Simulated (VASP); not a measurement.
# Ag2Sb (Pnnm) in VASP: single point with PBE

Aim: the single point of Ag2Sb with PBE.

Everything below comes from runs of VASP 6.6.1. Logs are shortened: lines on timing, memory, paths and dates and some standing lists are left out, and cuts for length are marked.

## 1. The cell of the first run

The typed cell holds 6 atoms: a = 3.760 Å, b = 8.756 Å, c = 3.822 Å, α = 90.00°, β = 90.00°, γ = 90.00°.

## 2. Single point, PBE

The input, INCAR:

```
SYSTEM = Ag2Sb
PREC = Accurate ; ENCUT = 520
EDIFF = 1E-6 ; ISMEAR = 0
SIGMA = 0.1 ; LREAL = .False.
LASPH = .True. ; NELM = 80
ALGO = Fast ; ISIF = 2
LWAVE = .False. ; LCHARG = .False.
GGA = PE ; NBANDS = 36
```

The input, KPOINTS:

```
regular mesh
0
Gamma
  4 4 4
  0 0 0
```

The input, POSCAR:

```
Ag2Sb
1.0
    3.7599628902      0.0000000000      0.0000000000
    0.0000000000      8.7556402556      0.0000000000
    0.0000000000      0.0000000000      3.8219146510
Ag Sb
4 2
Direct
    0.0008997249      0.3336198834      0.0000000000
    0.9991002751      0.6663801166      0.0000000000
    0.5008997249      0.1663801166      0.5000000000
    0.4991002751      0.8336198834      0.5000000000
    0.0000000000      0.0000000000      0.0000000000
    0.5000000000      0.5000000000      0.5000000000
```

Potentials or basis: VASP PAW PBE potentials, release 64 (Ag, Sb).

Launch:

```sh
$ cat potpaw_PBE.64/Ag/POTCAR potpaw_PBE.64/Sb/POTCAR > POTCAR
$ mpirun -np 1 vasp_std > vasp.out
```

OUTCAR:

```text
SYSTEM = Ag2Sb
   PREC = Accurate
   ENCUT = 520
   EDIFF = 1E-6
   ISMEAR = 0
   LREAL = .False.
   LASPH = .True.
   NELM = 80
   ISIF = 2
   GGA = PE

 ion  position               nearest neighbor table
   1  0.001  0.334  0.000-   2 2.91   5 2.92   6 3.05   6 3.05   6 3.05   6 3.05   3 3.05   3 3.05
                             3 3.05   3 3.05
   2  0.999  0.666  0.000-   1 2.91   5 2.92   6 3.05   6 3.05   6 3.05   6 3.05   4 3.05   4 3.05
                             4 3.05   4 3.05
   3  0.501  0.166  0.500-   4 2.91   6 2.92   5 3.05   5 3.05   5 3.05   5 3.05   1 3.05   1 3.05
                             1 3.05   1 3.05
   4  0.499  0.834  0.500-   3 2.91   6 2.92   5 3.05   5 3.05   5 3.05   5 3.05   2 3.05   2 3.05
                             2 3.05   2 3.05
   5  0.000  0.000  0.000-   1 2.92   2 2.92   3 3.05   4 3.05   3 3.05   4 3.05   3 3.05   3 3.05
                             4 3.05   4 3.05
   6  0.500  0.500  0.500-   3 2.92   4 2.92   1 3.05   2 3.05   1 3.05   2 3.05   1 3.05   1 3.05
                             2 3.05   2 3.05

  LATTYP: Found a simple orthorhombic cell.
 ALAT       =     3.7599628902
 B/A-ratio  =     1.0164766947
 C/A-ratio  =     2.3286507105

  Lattice vectors:

 A1 = (  -3.7599628902,   0.0000000000,   0.0000000000)
 A2 = (   0.0000000000,   0.0000000000,   3.8219146510)
 A3 = (   0.0000000000,   8.7556402556,   0.0000000000)

Analysis of symmetry for initial positions (statically):
=====================================================================
 Subroutine PRICEL returns:
 Original cell was already a primitive cell.

 Routine SETGRP: Setting up the symmetry group for a
 simple orthorhombic supercell.

 Subroutine GETGRP returns: Found  8 space group operations
 (whereof  4 operations were pure point group operations)
 out of a pool of  8 trial point group operations.

The static configuration has the point symmetry C_2h.
 The point group associated with its full space group is D_2h.

Analysis of symmetry for dynamics (positions and initial velocities):
=====================================================================
 Subroutine PRICEL returns:
 Original cell was already a primitive cell.

 Routine SETGRP: Setting up the symmetry group for a
 simple orthorhombic supercell.

 Subroutine GETGRP returns: Found  8 space group operations
 (whereof  4 operations were pure point group operations)
 out of a pool of  8 trial point group operations.

The dynamic configuration has the point symmetry C_2h.
 The point group associated with its full space group is D_2h.
[... 111 lines left out ...]
   IBRION =     -1    ionic relax: 0-MD 1-quasi-New 2-CG
   NFREE  =      0    steps in history (QN), initial steepest desc. (CG)
   ISIF   =      2    stress and relaxation
   ISYM   =      2    0-nonsym 1-usesym 2-fastsym
   POTIM  = 0.5000    time-step for ionic-motion
   TEBEG  =    0.0;   TEEND  =   0.0 temperature during run
   PSTRESS=    0.0 pullay stress
   NELECT =      54.0000    total number of electrons
   NUPDOWN=      -1.0000    fix difference up-down
   EMIN   =  10.00;   EMAX   =-10.00  energy-range for DOS
   EFERMI =   0.00;   METHOD = LEGACY
   ISMEAR =     0;   SIGMA  =   0.10  broadening in eV -4-tet -1-fermi 0-gaus
   EFERMI_NEDOS =   21; number of points for ismear=-14 and -15
   IALGO  =     68    algorithm
   IMIX   =      4    mixing-type and parameters
     AMIX     =   0.40;   BMIX     =  1.00
     AMIX_MAG =   1.60;   BMIX_MAG =  1.00
  volume/ion in A,a.u.               =      20.97       141.51
  Fermi-wavevector in a.u.,A,eV,Ry     =   1.234872  2.333570 20.747644  1.524909
  Thomas-Fermi vector in A             =   2.369544
   LORBIT       =      0    0 simple, 1 ext, 2 COOP (PROOUT), +10 PAW based schemes
   GGA     = PE    functional components
   LHFCALC =     F    Hartree Fock is set to
   AEXX    =    0.0000 exact exchange contribution
   IVDW    =     0    specifies the selected vdW correction
   LEPSILON=     F    determine dielectric tensor
   LRPA    =     F    only Hartree local field effects (RPA)
 non-spin polarized calculation
 RMM-DIIS sequential band-by-band and
 Gauss-broadening in eV      SIGMA  =   0.10
  energy-cutoff  :      520.00
  volume of cell :      125.82
 maximum number of plane-waves:      3408
 NGX is ok and might be reduce to    28
   NGX = 13   NGY = 33   NGZ = 15

 number of electron      53.9999991 magnetization

 Free energy of the ion-electron system (eV)
  ---------------------------------------------------
  ext. energy  EPLUGINS =         0.00000000
  ---------------------------------------------------
  free energy    TOTEN  =       -18.97726173 eV

  energy without entropy =      -18.96898814  energy(sigma->0) =      -18.97312493

 E-fermi :   8.1569     XC(G=0): -11.1608

 val. band max:        8.1531440279   @ k =   0.5000   0.0000   0.5000
 cond. band min:       8.2463625751   @ k =   0.2500   0.0000   0.2500
 fundamental gap:      0.0932185472
 Fermi energy:         8.1569027161

 k-point     1 :       0.0000    0.0000    0.0000
  band No.  band energies     occupation
      1      -2.9515      2.00000
      2      -2.2701      2.00000
      3       1.7169      2.00000
      4       2.4084      2.00000
      5       2.7054      2.00000
      6       2.7463      2.00000
[... 925 lines left out ...]
     35      12.8473      0.00000
     36      12.8473      0.00000

 [... further k-points ...]

------------------------ aborting loop because EDIFF is reached ----------------------------------------

  FORCE on cell =-STRESS in cart. coord.  units (eV):
  Direction    XX          YY          ZZ          XY          YZ          ZX
  --------------------------------------------------------------------------------------
  -------------------------------------------------------------------------------------
  Total       -0.2166364     -0.1759388      0.0348384      0.0000000      0.0000000      0.0000000
  in kB       -2.7586049     -2.2403699      0.4436247      0.0000000      0.0000000      0.0000000
  external PRESSURE =      -1.5184500 kB  Pullay stress =       0.0000000 kB

 VOLUME and BASIS-vectors are now :
 -----------------------------------------------------------------------------
  energy-cutoff  :      520.00
  volume of cell :      125.82
      direct lattice vectors                 reciprocal lattice vectors
     3.759962890  0.000000000  0.000000000     0.265960072  0.000000000  0.000000000
     0.000000000  8.755640256  0.000000000     0.000000000  0.114212093  0.000000000
     0.000000000  0.000000000  3.821914651     0.000000000  0.000000000  0.261648962

 POSITION                                       TOTAL-FORCE (eV/Angst)
 -----------------------------------------------------------------------------------
      0.00338      2.92106      0.00000        -0.001786      0.003067      0.000000
      3.75658      5.83458      0.00000         0.001786     -0.003067      0.000000
      1.88336      1.45676      1.91096        -0.001786     -0.003067     -0.000000
      1.87660      7.29888      1.91096         0.001786      0.003067      0.000000
      0.00000      0.00000      0.00000         0.000000      0.000000      0.000000
      1.87998      4.37782      1.91096         0.000000      0.000000      0.000000
 -----------------------------------------------------------------------------------
    total drift:                                0.000000      0.000000      0.000000

  FREE ENERGIE OF THE ION-ELECTRON SYSTEM (eV)
  ---------------------------------------------------
  free  energy   TOTEN  =       -18.9772617330 eV

  energy  without entropy=      -18.9689881361  energy(sigma->0) =      -18.97312493
```

Run time: 2.2 min. Hardware: 1 thread of Oxide Virtual Turin-like, shared host; peak memory 0.25 GiB.

What came out:

```yaml
Free_energy: -18.9773 eV
Pressure: -0.2 GPa
Largest_force: 0.004 eV/Å
Band_gap_on_the_k_mesh: zero (bands 27 and 28 overlap by 3.35 eV)
```

Forces on the atoms (eV/Å):
```
Ag  -0.002  0.003  0.000
Ag   0.002 -0.003  0.000
Ag  -0.002 -0.003  0.000
Ag   0.002  0.003  0.000
Sb   0.000  0.000  0.000
Sb   0.000  0.000  0.000
```

Stress tensor (GPa, compression positive):
```
-0.28  0.00  0.00
 0.00 -0.22  0.00
 0.00  0.00  0.04
```

Caveat: the k points lie up to 0.42 Å⁻¹ apart, too coarse for converged energies and pressures of a metal; spin-orbit coupling is left out, which moves the levels of the heavy elements.

The gap in the log of VASP goes by the Fermi energy; the results here count the filled bands.